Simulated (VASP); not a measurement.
OSZICAR of a VASP run on ZrS2 (1T layered):

OSZICAR:
```
       N       E                     dE             d eps       ncg     rms          rms(c)
DAV:   1     0.182168957128E+03    0.18217E+03   -0.11952E+04   896   0.136E+03
DAV:   2    -0.763502968790E+01   -0.18980E+03   -0.18691E+03  1184   0.309E+02
DAV:   3    -0.178495506844E+02   -0.10215E+02   -0.10202E+02  1640   0.684E+01
DAV:   4    -0.180201955413E+02   -0.17064E+00   -0.17061E+00  1272   0.826E+00
DAV:   5    -0.180265725024E+02   -0.63770E-02   -0.63767E-02  1464   0.119E+00    0.131E+01
DAV:   6    -0.148581770570E+02    0.31684E+01   -0.14952E+01  1040   0.191E+01    0.720E+00
DAV:   7    -0.148652068029E+02   -0.70297E-02   -0.68620E-01  1352   0.526E+00    0.402E+00
DAV:   8    -0.148789198679E+02   -0.13713E-01   -0.12857E-01  1216   0.257E+00    0.682E-01
DAV:   9    -0.148822024161E+02   -0.32825E-02   -0.17796E-02  1336   0.871E-01    0.539E-01
DAV:  10    -0.148828224835E+02   -0.62007E-03   -0.17456E-03  1344   0.324E-01    0.212E-01
DAV:  11    -0.148829525778E+02   -0.13009E-03   -0.41283E-04  1112   0.156E-01    0.734E-02
DAV:  12    -0.148829962540E+02   -0.43676E-04   -0.93771E-05  1304   0.855E-02    0.333E-02
DAV:  13    -0.148829976796E+02   -0.14256E-05   -0.42608E-06  1168   0.178E-02    0.107E-02
DAV:  14    -0.148829977988E+02   -0.11923E-06   -0.20613E-06  1352   0.929E-03    0.542E-03
DAV:  15    -0.148829978016E+02   -0.27303E-08   -0.59219E-08   760   0.219E-03
   1 F= -.14882998E+02 E0= -.14882998E+02  d E =-.148830E+02
       N       E                     dE             d eps       ncg     rms          rms(c)
DAV:   1    -0.148901190619E+02   -0.71213E-02   -0.61403E-01   896   0.460E+00    0.579E-01
DAV:   2    -0.148903856084E+02   -0.26655E-03   -0.28169E-02   976   0.107E+00    0.239E-01
DAV:   3    -0.148900898512E+02    0.29576E-03   -0.10265E-03  1440   0.208E-01    0.142E-01
DAV:   4    -0.148899722187E+02    0.11763E-03   -0.88695E-04   992   0.177E-01    0.395E-02
DAV:   5    -0.148899678487E+02    0.43700E-05   -0.70263E-05  1192   0.541E-02    0.194E-02
DAV:   6    -0.148899648133E+02    0.30354E-05   -0.21807E-05  1096   0.270E-02    0.824E-03
DAV:   7    -0.148899651827E+02   -0.36939E-06   -0.36577E-06  1144   0.129E-02    0.198E-03
DAV:   8    -0.148899651788E+02    0.39031E-08   -0.20669E-07   936   0.283E-03
   2 F= -.14889965E+02 E0= -.14889965E+02  d E =-.696738E-02
       N       E                     dE             d eps       ncg     rms          rms(c)
DAV:   1    -0.148943499384E+02   -0.43848E-02   -0.12218E+00   896   0.649E+00    0.842E-01
DAV:   2    -0.148948363210E+02   -0.48638E-03   -0.55893E-02   960   0.150E+00    0.344E-01
DAV:   3    -0.148942467916E+02    0.58953E-03   -0.20929E-03  1432   0.294E-01    0.205E-01
DAV:   4    -0.148940018004E+02    0.24499E-03   -0.18642E-03   984   0.257E-01    0.570E-02
DAV:   5    -0.148939921402E+02    0.96602E-05   -0.14568E-04  1184   0.783E-02    0.282E-02
DAV:   6    -0.148939846589E+02    0.74812E-05   -0.48841E-05  1112   0.401E-02    0.119E-02
DAV:   7    -0.148939851886E+02   -0.52970E-06   -0.77669E-06  1112   0.188E-02    0.301E-03
DAV:   8    -0.148939851705E+02    0.18084E-07   -0.48026E-07  1152   0.411E-03
   3 F= -.14893985E+02 E0= -.14893985E+02  d E =-.109874E-01
       N       E                     dE             d eps       ncg     rms          rms(c)
DAV:   1    -0.148940112430E+02   -0.26054E-04   -0.78217E-03   896   0.518E-01    0.615E-02
DAV:   2    -0.148940133372E+02   -0.20942E-05   -0.34927E-04  1000   0.120E-01    0.263E-02
DAV:   3    -0.148940095855E+02    0.37517E-05   -0.13613E-05  1424   0.235E-02    0.157E-02
DAV:   4    -0.148940085362E+02    0.10494E-05   -0.98912E-06  1016   0.188E-02    0.420E-03
DAV:   5    -0.148940085025E+02    0.33679E-07   -0.78436E-07  1176   0.571E-03
   4 F= -.14894009E+02 E0= -.14894009E+02  d E =-.110107E-01
       N       E                     dE             d eps       ncg     rms          rms(c)
DAV:   1    -0.148993215470E+02   -0.53130E-02   -0.24722E-01   896   0.396E+00    0.398E-01
DAV:   2    -0.148958028237E+02    0.35187E-02   -0.14307E-02  1024   0.776E-01    0.202E-01
DAV:   3    -0.148951808084E+02    0.62202E-03   -0.15314E-03  1176   0.246E-01    0.855E-02
DAV:   4    -0.148950167417E+02    0.16407E-03   -0.42378E-04  1272   0.145E-01    0.309E-02
DAV:   5    -0.148950062861E+02    0.10456E-04   -0.60196E-05  1256   0.487E-02    0.118E-02
DAV:   6    -0.148950049716E+02    0.13145E-05   -0.77071E-06  1232   0.172E-02    0.559E-03
DAV:   7    -0.148950050716E+02   -0.10004E-06   -0.19010E-06  1136   0.935E-03    0.285E-03
DAV:   8    -0.148950050615E+02    0.10134E-07   -0.11038E-07   664   0.303E-03
   5 F= -.14895005E+02 E0= -.14895005E+02  d E =-.996559E-03
       N       E                     dE             d eps       ncg     rms          rms(c)
DAV:   1    -0.148963487722E+02   -0.13437E-02   -0.69802E-02   896   0.211E+00    0.211E-01
DAV:   2    -0.148953528213E+02    0.99595E-03   -0.40421E-03  1024   0.413E-01    0.107E-01
DAV:   3    -0.148951776123E+02    0.17521E-03   -0.43227E-04  1176   0.132E-01    0.454E-02
DAV:   4    -0.148951312542E+02    0.46358E-04   -0.11900E-04  1256   0.761E-02    0.165E-02
DAV:   5    -0.148951281222E+02    0.31319E-05   -0.16913E-05  1264   0.258E-02    0.630E-03
DAV:   6    -0.148951277344E+02    0.38786E-06   -0.21897E-06  1224   0.920E-03    0.296E-03
DAV:   7    -0.148951277565E+02   -0.22158E-07   -0.53118E-07  1032   0.496E-03
   6 F= -.14895128E+02 E0= -.14895128E+02  d E =-.111925E-02
```

Question: Which electronic solver shows in the log?

Answer: It is blocked Davidson (ALGO = Normal, or the opening steps of other solvers). The INCAR had ALGO = Normal.

Question: Can the final energy be trusted as converged?

Answer: The calculation finished and met its thresholds. It stopped with EDIFF = 1E-7, NELM = 100, NSW = 30 and EDIFFG = -0.01 after 6 ionic steps (vdW-DF2, plane waves, VASP's PBE PAW potentials (set 64)).

The compound is ZrS2 in the 1T layered structure. This cell is one point of a volume scan, at 1.03 of the reference volume. Symmetry was kept, so distortions that lower it aren't found.
